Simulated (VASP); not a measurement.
Wanted: the native input for a VASP 6.6.1 run.

- Task: single point
- Functional: PBE
- Potentials or basis: VASP PAW PBE potentials, release 64 (Ga_d, F)
- Cutoff: 520 eV
- k mesh: 9 × 9 × 9
- Occupations: fermi-dirac, width 0.05 eV
- Spin: no spin polarisation
- Further INCAR settings: ALGO = Normal; EDIFF = 1e-07; NBANDS = 17

The structure of GaF lies in POSCAR:

```
GaF
1.0
    0.0000000000      2.5769602800      2.5769602800
    2.5769602800      0.0000000000      2.5769602800
    2.5769602800      2.5769602800      0.0000000000
Ga F
1 1
Direct
    0.2500000000      0.2500000000      0.2500000000
    0.0000000000      0.0000000000      0.0000000000
```

The cell was built by a generator and needn't be a form met in nature.

One way to write it, as run:

INCAR

```
PREC = Accurate
ENCUT = 520
EDIFF = 1E-7
ISMEAR = -1
SIGMA = 0.05
LREAL = F
LASPH = T
NELM = 100
ALGO = Normal
ISIF = 2
LWAVE = F
LCHARG = F
GGA = PE
NBANDS = 17
```

KPOINTS

```
regular mesh
0
Gamma
  9 9 9
```

Potentials or basis: VASP PAW PBE potentials, release 64 (Ga_d, F).

Launch:

```sh
$ cat potpaw_PBE.64/Ga_d/POTCAR potpaw_PBE.64/F/POTCAR > POTCAR
$ mpirun -np 1 vasp_std > vasp.out
```

It gave:

```json
{"Pressure": "14.5 GPa", "Band gap on the k mesh": "1.01 eV, direct"}
```

Caveat: an odd mesh through Γ misses points on the zone boundary, where band edges often lie.

Wall time 18 s on 1 thread of Intel(R) Xeon(R) Platinum 8375C CPU @ 2.90GHz (Ice Lake) (shared host), peak memory 0.16 GiB.
